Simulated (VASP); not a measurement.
VASP runs on LiPd (space group Pm-3m) share one base input (PBEsol GGA, plane waves, VASP's PBE PAW potentials (set 64)) and change the settings named in each case.

**POSCAR**
```
LiPd
1
    2.9064060000     0.0000000000     0.0000000000
    0.0000000000     2.9064060000     0.0000000000
    0.0000000000     0.0000000000     2.9064060000
Li Pd
1 1
Direct
  0.0000000000   0.0000000000   0.0000000000
  0.5000000000   0.5000000000   0.5000000000
```

INCAR:
```
NELM = 100
ISIF = 2
ALGO = Normal   ! blocked Davidson
ENCUT = 400   ! plane-wave cut-off (eV)
SYSTEM = LiPd
LMAXMIX = 4   ! l cut-off of mixed one-centre charges
GGA = PS   ! PBEsol
EDIFF = 1E-6   ! SCF stop (eV)
LREAL = F
ISMEAR = -1   ! Fermi-Dirac
LCHARG = F
LASPH = T   ! aspherical one-centre terms
PREC = Accurate
LWAVE = F
SIGMA = 0.1   ! width (eV)
```

**KPOINTS**
```
Automatic mesh
0
Gamma
 11 11 11
```

POTCAR, in this order: Li_sv Pd (PBE.64 set). Program: vasp_std.

```
change                                                                                                              E(σ→0) (eV/atom)  pressure (GPa)  −TS (eV)
------------------------------------------------------------------------------------------------------------------  ----------------  --------------  --------
base run                                                                                                                     -4.3155           -0.30   -0.0196
GGA removed, POTCAR Li_sv Pd (LDA.64 set)                                                                                    -4.6719             [?]       [?]
GGA_COMPAT = .FALSE., LNONCOLLINEAR = .TRUE., LSORBIT = .TRUE., MAGMOM = 0.0 0.0 0.0 0.0 0.0 0.0, program vasp_ncl           -4.3311             [?]       [?]
KPOINTS 4×4×4 Γ-centred mesh                                                                                                 -4.3449           -0.44   -0.0178
```

Q: Some entries are withheld; supply them.

A: 
- GGA removed, POTCAR Li_sv Pd (LDA.64 set), pressure (GPa): -4.51
- GGA removed, POTCAR Li_sv Pd (LDA.64 set), −TS (eV): -0.0193
- GGA_COMPAT = .FALSE., LNONCOLLINEAR = .TRUE., LSORBIT = .TRUE., MAGMOM = 0.0 0.0 0.0 0.0 0.0 0.0, program vasp_ncl, pressure (GPa): -0.20
- GGA_COMPAT = .FALSE., LNONCOLLINEAR = .TRUE., LSORBIT = .TRUE., MAGMOM = 0.0 0.0 0.0 0.0 0.0 0.0, program vasp_ncl, −TS (eV): -0.0197

Energies of different potentials or functionals have different zeros.  At 400 eV the pressure can carry a Pulay error.

Left out are runs that ran out of time, are held back, or changed the cell or the kind of run, fixed moments of cells without a moment, rows past the twelfth, gaps on odd meshes, pressures of charged cells and columns that move by less than the noise.

The structure comes from a computed database's LiPd entry (Pm-3m); how it stands against other phases isn't given here. The cell was not relaxed at this level, its lattice was scaled by up to 2.5 %.
